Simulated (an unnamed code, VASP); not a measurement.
# InGaP2: VASP beside the unnamed code, part 2 of 2

One calculation is typed for both programs; each brings its own data sets. How far apart do they land? Of the first pair: The structure shown is the start of the unnamed-code relaxation below; VASP solves that cell, so the two are compared at the walk's first step.

VASP 6.6.1 and the unnamed code.

So far: The structure; the unnamed code: relaxation, LDA.

## 3. VASP: single point, LDA, start cell, pair 1

Level of this step: LDA; plane waves and PAW (Ga_d, P, In_d) (VASP).

The same cell, functional (in two slightly different forms), mesh and smearing now go to VASP, with its own data sets.

Lines of VASP's logs that name or quote its potential files are left out.

Input file INCAR:

```
SYSTEM = InGaP2
PREC = Accurate
ENCUT = 400
EDIFF = 1E-06
NELM = 120
ISMEAR = -1
SIGMA = 0.02
LREAL = .FALSE.
ALGO = Normal
GGA = PW92
NBANDS = 89
LORBIT = 11
LWAVE = .FALSE.
LCHARG = .FALSE.
ISIF = 2
LASPH = .TRUE.
GGA_COMPAT = .FALSE.
EFERMI = MIDGAP
KPAR = 4
```

Input file POSCAR:

```
InGaP2
1.0
    3.9266520000      0.0000000000      0.0000000000
    0.0000000000      3.9266520000      0.0000000000
    0.0000000000      0.0000000000     23.0745500000
Ga P In
4 8 4
Direct
    0.0000000000      0.0000000000      0.0000000000
    0.5000000000      0.5000000000      0.1156601537
    0.0000000000      0.0000000000      0.2313203074
    0.5000000000      0.5000000000      0.3469805045
    0.5000000000      0.0000000000      0.0578300769
    0.0000000000      0.5000000000      0.1734902306
    0.5000000000      0.0000000000      0.2891504276
    0.0000000000      0.5000000000      0.4048105814
    0.5000000000      0.0000000000      0.5298105922
    0.0000000000      0.5000000000      0.6641504168
    0.5000000000      0.0000000000      0.7984902414
    0.0000000000      0.5000000000      0.9328300660
    0.0000000000      0.0000000000      0.4626406582
    0.5000000000      0.5000000000      0.5969804828
    0.0000000000      0.0000000000      0.7313203074
    0.5000000000      0.5000000000      0.8656601754
```

Input file KPOINTS:

```
Automatic mesh
0
Gamma
6 6 1
0 0 0
```

Potentials, in the order of the species: Ga_d, P and In_d (LDA family, release 64).

Started as:

```bash
$ mpirun -np 4 vasp_std
```

Numbers of over 12 decimals in the logs are rounded to 6 here.

Log:

```text
[banner, memory and clock lines left out]
running    4 mpi-ranks, on    1 nodes
 distrk:  each k-point on    1 cores,    4 groups
 distr:  one band on    1 cores,    1 groups

 POSCAR found type information on POSCAR GaP In
 POSCAR found :  3 types and      16 ions
|                                                                             |
|               ----> ADVICE to this user running VASP <----                  |
|                                                                             |
|     You enforced a specific xc type in the INCAR file but a different       |
|     [... a line on the potential file left out ...]
|     I HOPE YOU KNOW WHAT YOU ARE DOING!                                     |
|                                                                             |

 LDA part: xc-table for (Slater(with rela. corr.)+PW92), standard interpolation
 POSCAR, INCAR and KPOINTS ok, starting setup
 FFT: planning ... GRIDC
 FFT: planning ... GRID_SOFT
 FFT: planning ... GRID
 WAVECAR not read
 entering main loop
       N       E                     dE             d eps       ncg     rms          rms(c)
DAV:   1     0.144912203175E+04    0.14491E+04   -0.53334E+04  3081   0.184E+03
DAV:   2     0.215669609282E+03   -0.12335E+04   -0.11850E+04  2952   0.546E+02
DAV:   3    -0.565214764673E+02   -0.27219E+03   -0.25713E+03  3252   0.222E+02
DAV:   4    -0.815176370441E+02   -0.24996E+02   -0.24572E+02  3637   0.652E+01
DAV:   5    -0.827180902934E+02   -0.12005E+01   -0.11930E+01  4168   0.152E+01    0.170E+01
DAV:   6    -0.799737315175E+02    0.27444E+01   -0.52442E+00  4088   0.171E+01    0.871E+00
DAV:   7    -0.796525326207E+02    0.32120E+00   -0.27284E+00  4191   0.545E+00    0.284E+00
DAV:   8    -0.796082328160E+02    0.44300E-01   -0.37524E-01  3944   0.401E+00    0.162E+00
DAV:   9    -0.796114414454E+02   -0.32086E-02   -0.38545E-02  3974   0.880E-01    0.110E+00
DAV:  10    -0.796087099871E+02    0.27315E-02   -0.10676E-02  3976   0.861E-01    0.570E-01
DAV:  11    -0.796085280367E+02    0.18195E-03   -0.42524E-03  4312   0.542E-01    0.133E-01
DAV:  12    -0.796084756714E+02    0.52365E-04   -0.84859E-04  3712   0.322E-01    0.118E-01
DAV:  13    -0.796084789522E+02   -0.32808E-05   -0.25948E-04  4088   0.844E-02    0.208E-02
DAV:  14    -0.796084784981E+02    0.45411E-06   -0.32155E-05  3696   0.337E-02    0.162E-02
DAV:  15    -0.796084786006E+02   -0.10255E-06   -0.41725E-06  2368   0.206E-02
   1 F= -.79608479E+02 E0= -.79608479E+02  d E =-.204531E-09
```

From OUTCAR (step 3):

```text
ion  position               nearest neighbor table
   1  0.000  0.000  0.000-   5 2.37   5 2.37  12 2.50  12 2.50
   2  0.500  0.500  0.116-   5 2.37   5 2.37   6 2.37   6 2.37
   3  0.000  0.000  0.231-   6 2.37   6 2.37   7 2.37   7 2.37
   4  0.500  0.500  0.347-   8 2.37   8 2.37   7 2.37   7 2.37
   5  0.500  0.000  0.058-   2 2.37   2 2.37   1 2.37   1 2.37
   6  0.000  0.500  0.173-   3 2.37   3 2.37   2 2.37   2 2.37
   7  0.500  0.000  0.289-   4 2.37   4 2.37   3 2.37   3 2.37
   8  0.000  0.500  0.405-  13 2.37  13 2.37   4 2.37   4 2.37
   9  0.500  0.000  0.530-  14 2.50  14 2.50  13 2.50  13 2.50
  10  0.000  0.500  0.664-  15 2.50  15 2.50  14 2.50  14 2.50
  11  0.500  0.000  0.798-  16 2.50  16 2.50  15 2.50  15 2.50
  12  0.000  0.500  0.933-  16 2.50  16 2.50   1 2.50   1 2.50
  13  0.000  0.000  0.463-   8 2.37   8 2.37   9 2.50   9 2.50
  14  0.500  0.500  0.597-   9 2.50   9 2.50  10 2.50  10 2.50
  15  0.000  0.000  0.731-  10 2.50  10 2.50  11 2.50  11 2.50
  16  0.500  0.500  0.866-  12 2.50  12 2.50  11 2.50  11 2.50

  LATTYP: Found a simple tetragonal cell.
 ALAT       =     3.9266520000
 C/A-ratio  =     5.8763929169

 Subroutine GETGRP returns: Found  4 space group operations
 (whereof  4 operations were pure point group operations)

The static configuration has the point symmetry C_2v.

 Found     16 irreducible k-points:

   k-points           NKPTS =     16   k-points in BZ     NKDIM =     16   number of bands    NBANDS=     89

   dimension x,y,z NGX =    28 NGY =   28 NGZ =  160
   dimension x,y,z NGXF=    56 NGYF=   56 NGZF=  320

   ENCUT  =  400.0 eV  29.40 Ry    5.42 a.u.   6.40  6.40 37.63*2*pi/ulx,y,z

   NELECT =     144.0000    total number of electrons

 k-points in reciprocal lattice and weights: Automatic mesh
   0.00000000  0.00000000  0.00000000       0.028
   0.16666667  0.00000000  0.00000000       0.056
   0.00000000  0.16666667  0.00000000       0.056
   0.33333333  0.00000000  0.00000000       0.056
   0.00000000  0.33333333  0.00000000       0.056
   0.50000000  0.00000000  0.00000000       0.028
   0.00000000  0.50000000  0.00000000       0.028
   0.16666667  0.16666667  0.00000000       0.111
   0.33333333  0.16666667  0.00000000       0.111
[...]
-0.33333333  0.50000000  0.00000000       0.056
   0.50000000  0.50000000  0.00000000       0.028

 average (electrostatic) potential at core
       1 -66.1008       2 -66.2762       3 -66.2812       4 -66.3048       5 -84.3566
       6 -84.3480       7 -84.3445       8 -84.3080       9 -83.8326      10 -83.8316
      11 -83.8334      12 -83.8825      13 -95.3590      14 -95.1243      15 -95.1209
      16 -95.0976

 E-fermi :   5.6595

 k-point     1 :       0.0000    0.0000    0.0000
  band No.  band energies     occupation
    ...
     68       4.6558      2.00000
     69       4.6754      2.00000
     70       4.8561      2.00000
     71       5.2522      2.00000
     72       5.2677      2.00000
     73       6.0474      0.00000
     74       6.2223      0.00000
     75       6.2497      0.00000
     76       6.6887      0.00000
     77       6.8840      0.00000
    ...

 k-point     2 :       0.1667    0.0000    0.0000
  band No.  band energies     occupation
    ...
     68       4.3965      2.00000
     69       4.4966      2.00000
     70       4.5192      2.00000
     71       4.6824      2.00000
     72       5.1931      2.00000
     73       6.5587      0.00000
     74       6.9530      0.00000
     75       7.0431      0.00000
     76       7.0746      0.00000
     77       7.2850      0.00000
    ...

 k-point     3 :       0.0000    0.1667    0.0000
  band No.  band energies     occupation
    ...
     68       4.3577      2.00000
     69       4.4993      2.00000
     70       4.5204      2.00000
     71       4.7056      2.00000
     72       5.2118      2.00000
     73       6.5304      0.00000
     74       6.8784      0.00000
     75       6.9694      0.00000
     76       7.0550      0.00000
     77       7.2488      0.00000
    ...

  Total       -0.0202103      2.0493780     -4.2174224      0.0000000      0.0000000      0.0000000
  in kB       -0.0910134      9.2289986    -18.9923897      0.0000000      0.0000000      0.0000000
  external PRESSURE =      -3.2848015 kB  Pullay stress =       0.0000000 kB

  energy-cutoff  :      400.00
  volume of cell :      355.78
      direct lattice vectors                 reciprocal lattice vectors
     3.926652000  0.000000000  0.000000000     0.254669882  0.000000000  0.000000000
     0.000000000  3.926652000  0.000000000     0.000000000  0.254669882  0.000000000
     0.000000000  0.000000000 23.074550000     0.000000000  0.000000000  0.043337790

 POSITION                                       TOTAL-FORCE (eV/Angst)
 -----------------------------------------------------------------------------------
      0.00000      0.00000      0.00000         0.000000      0.000000     -1.286656
      1.96333      1.96333      2.66881         0.000000      0.000000      0.006004
      0.00000      0.00000      5.33761         0.000000      0.000000      0.001842
      1.96333      1.96333      8.00642         0.000000      0.000000     -0.115600
      1.96333      0.00000      1.33440         0.000000      0.000000     -0.103031
      0.00000      1.96333      4.00321         0.000000      0.000000     -0.000675
      1.96333      0.00000      6.67202         0.000000      0.000000     -0.001909
      0.00000      1.96333      9.34082         0.000000      0.000000     -1.719008
      1.96333      0.00000     12.22514         0.000000      0.000000      0.110048
      0.00000      1.96333     15.32497         0.000000      0.000000     -0.000267
      1.96333      0.00000     18.42480         0.000000      0.000000      0.000408
      0.00000      1.96333     21.52463         0.000000      0.000000      1.339327
      0.00000      0.00000     10.67522         0.000000      0.000000      1.688763
      1.96333      1.96333     13.77506         0.000000      0.000000     -0.007218
      0.00000      0.00000     16.87489         0.000000      0.000000      0.000035
      1.96333      1.96333     19.97472         0.000000      0.000000      0.087935
 -----------------------------------------------------------------------------------
    total drift:                                0.000000      0.000000     -0.000650

  FREE ENERGIE OF THE ION-ELECTRON SYSTEM (eV)
  ---------------------------------------------------
  free  energy   TOTEN  =       -79.6084786006 eV

  energy  without entropy=      -79.6084786004  energy(sigma->0) =      -79.60847860

 total charge
# of ion       s       p       d       tot
------------------------------------------
    1        0.875   0.764   9.994  11.633
    2        0.875   0.839  10.007  11.721
    3        0.874   0.840  10.007  11.722
    4        0.875   0.838  10.009  11.721
    5        1.028   1.497   0.000   2.525
    6        1.026   1.502   0.000   2.528
    7        1.026   1.503   0.000   2.529
    8        1.026   1.555   0.000   2.581
    9        1.031   1.517   0.000   2.547
   10        1.032   1.512   0.000   2.544
   11        1.032   1.511   0.000   2.544
   12        1.035   1.468   0.000   2.502
   13        0.861   0.931   9.916  11.708
   14        0.848   0.829   9.904  11.581
   15        0.849   0.828   9.904  11.581
   16        0.849   0.831   9.903  11.583
--------------------------------------------------
tot         15.142  18.766  79.643 113.551

[... 3 further parts left out ...]
```

The run ends at a pressure of -0.33 GPa, with forces up to 1.7 eV/Å.

## 4. Comparison

Known differences besides the potentials themselves: the cutoff is 420 eV in the unnamed code and 400 eV in VASP; VASP's log shows a relativistic correction to its local exchange, the unnamed code's none. Total energies have different zeros and are not compared.

Forces on 7 of the 16 atoms, those with the largest forces and the largest differences (eV/Å; atoms numbered as in POSCAR):

```csv
atom,"unnamed code x, y, z","VASP x, y, z"
Ga1,"0.000, 0.000, -1.282","0.000, 0.000, -1.287"
Ga4,"0.000, 0.000, -0.113","0.000, 0.000, -0.116"
P5,"0.000, 0.000, -0.105","0.000, 0.000, -0.103"
P8,"0.000, 0.000, -1.727","0.000, 0.000, -1.719"
P9,"0.000, 0.000, 0.109","0.000, 0.000, 0.110"
P12,"0.000, 0.000, 1.340","0.000, 0.000, 1.339"
In13,"0.000, 0.000, 1.693","0.000, 0.000, 1.689"
```

The forces differ by 1.6 meV/Å r.m.s., which is 0.4 % of the r.m.s. force of 0.440 eV/Å (both taken over all components).

## 5. The unnamed code: relaxation, LDA

This run makes the geometry at which the two programs are then compared. The cell compared in this pair holds 350.28 Å³, against 355.78 Å³ for the pair before.

The structure compared here is the end of the unnamed-code relaxation.

This is the run of step 2 again, met here at its other cell.

## 6. VASP: single point, LDA, cell relaxed in part, pair 2

The same cell, functional (in two slightly different forms), mesh and smearing now go to VASP, with its own data sets.

Changes to INCAR since step 3:

```diff
@@ -2,3 +2,3 @@
 PREC = Accurate
-ENCUT = 400
+ENCUT = 500
 EDIFF = 1E-06
```

Input file POSCAR:

```
InGaP2
1.0
    3.9266523443      0.0000000000      0.0000000000
    0.0000000000      3.9266523443      0.0000000000
    0.0000000000      0.0000000000     22.7179781998
Ga P In
4 8 4
Direct
    0.0000000000      0.0000000000      0.9957489437
    0.5000000000      0.5000000000      0.1110639746
    0.0000000000      0.0000000000      0.2263896405
    0.5000000000      0.5000000000      0.3418155835
    0.5000000000      0.0000000000      0.0534373686
    0.0000000000      0.5000000000      0.1687331306
    0.5000000000      0.0000000000      0.2840564854
    0.0000000000      0.5000000000      0.3989452097
    0.5000000000      0.0000000000      0.5341561820
    0.0000000000      0.5000000000      0.6689186967
    0.5000000000      0.0000000000      0.8036296054
    0.0000000000      0.5000000000      0.9387059536
    0.0000000000      0.0000000000      0.4668560683
    0.5000000000      0.5000000000      0.6015223404
    0.0000000000      0.0000000000      0.7362766754
    0.5000000000      0.5000000000      0.8708694074
```

KPOINTS is that of step 3.

Started as:

```bash
$ mpirun -np 4 vasp_std
```

Log:

```text
[banner, memory and clock lines left out]
running    4 mpi-ranks, on    1 nodes
[...]
[... a notice as in an earlier step ...]

 LDA part: xc-table for (Slater(with rela. corr.)+PW92), standard interpolation
 POSCAR, INCAR and KPOINTS ok, starting setup
[...]
entering main loop
       N       E                     dE             d eps       ncg     rms          rms(c)
DAV:   1     0.160321285354E+04    0.16032E+04   -0.60049E+04  3032   0.212E+03
DAV:   2     0.269396979128E+03   -0.13338E+04   -0.12799E+04  2912   0.626E+02
DAV:   3    -0.494393240161E+02   -0.31884E+03   -0.30023E+03  3214   0.245E+02
DAV:   4    -0.815460196691E+02   -0.32107E+02   -0.31501E+02  3621   0.742E+01
[...]
DAV:  13    -0.800147847618E+02    0.23768E-06   -0.13297E-04  4000   0.120E-01    0.404E-02
DAV:  14    -0.800147881451E+02   -0.33833E-05   -0.52433E-05  3911   0.406E-02    0.208E-02
DAV:  15    -0.800147878140E+02    0.33109E-06   -0.70541E-06  2816   0.380E-02
   1 F= -.80014788E+02 E0= -.80014788E+02  d E =-.109368E-11
```

Parts of OUTCAR (step 6):

```text
  Total        2.0715608      2.0877441     -0.0063457      0.0000000      0.0000000      0.0000000
  in kB        9.4753154      9.5493380     -0.0290253      0.0000000      0.0000000      0.0000000
  external PRESSURE =       6.3318760 kB  Pullay stress =       0.0000000 kB

 POSITION                                       TOTAL-FORCE (eV/Angst)
 -----------------------------------------------------------------------------------
      0.00000      0.00000     22.62140         0.000000      0.000000      0.000232
      1.96333      1.96333      2.52315         0.000000      0.000000      0.004343
      0.00000      0.00000      5.14311         0.000000      0.000000      0.003555
      1.96333      1.96333      7.76536         0.000000      0.000000      0.003099
      1.96333      0.00000      1.21399         0.000000      0.000000      0.005476
      0.00000      1.96333      3.83328         0.000000      0.000000     -0.001007
      1.96333      0.00000      6.45319         0.000000      0.000000      0.000627
      0.00000      1.96333      9.06323         0.000000      0.000000     -0.000787
      1.96333      0.00000     12.13495         0.000000      0.000000     -0.001151
      0.00000      1.96333     15.19648         0.000000      0.000000     -0.005671
      1.96333      0.00000     18.25684         0.000000      0.000000     -0.005711
      0.00000      1.96333     21.32550         0.000000      0.000000     -0.000797
      0.00000      0.00000     10.60603         0.000000      0.000000     -0.002642
      1.96333      1.96333     13.66537         0.000000      0.000000      0.004475
      0.00000      0.00000     16.72672         0.000000      0.000000     -0.002051
      1.96333      1.96333     19.78439         0.000000      0.000000     -0.001990
 -----------------------------------------------------------------------------------
    total drift:                                0.000000      0.000000     -0.000125

  FREE ENERGIE OF THE ION-ELECTRON SYSTEM (eV)
  ---------------------------------------------------
  free  energy   TOTEN  =       -80.0147878140 eV

  energy  without entropy=      -80.0147878140  energy(sigma->0) =      -80.01478781

[... 1 part as in an earlier step ...]

[... 2 further parts left out ...]
[key lines of the parts left out:]
E-fermi :   5.8148
```

The run ends at a pressure of 0.63 GPa, with forces up to 0.0057 eV/Å.

## 7. Comparison

What differs besides the data sets and the points named for the pairs above, as far as they apply: the cutoff is 420 eV in the unnamed code and 500 eV in VASP; the unnamed code's pressure holds a Pulay correction, VASP's none. Total energies have different zeros and are not compared.

Compared:

| quantity | unnamed code | VASP | difference |
| --- | --- | --- | --- |
| pressure (GPa) | 0.63 | 0.63 | -0.01 |
| gap on the k mesh (eV) | 0.983 | 1.005 | -0.022 |

The largest component of a force difference here is 3 meV/Å. A gap on the mesh is an upper bound, since the band edges may lie between its points.

## 8. Outcome

| Quantity | Value |
| --- | --- |
| r.m.s. force difference (single point, LDA, start cell, pair 1) | 0.36 % of the r.m.s. force |
| difference in gap on the k mesh (single point, LDA, cell relaxed in part, pair 2) | -0.022 eV |

In words: The difference in gap on the k mesh is -0.022 eV (single point, LDA, cell relaxed in part, pair 2), within the 0.08 eV picked in this series as the mark of a large difference. How closely two codes agree says nothing of how well the functional describes the real material.

[Lines on the potential files, build, host, timing and source positions are cut from VASP's logs without a mark.]

[Logs are printed without paths, hosts, clocks, repeated set-up lines and the standing remarks that a program may print on its own settings, such as how far it seeks lower states.]

[Hosts, paths, dates, database ids (printed as entryN), source tags and the programs' standing remarks are cut or masked in the printed files.]

[VASP runs that did not converge can be left out without a line of their own.]
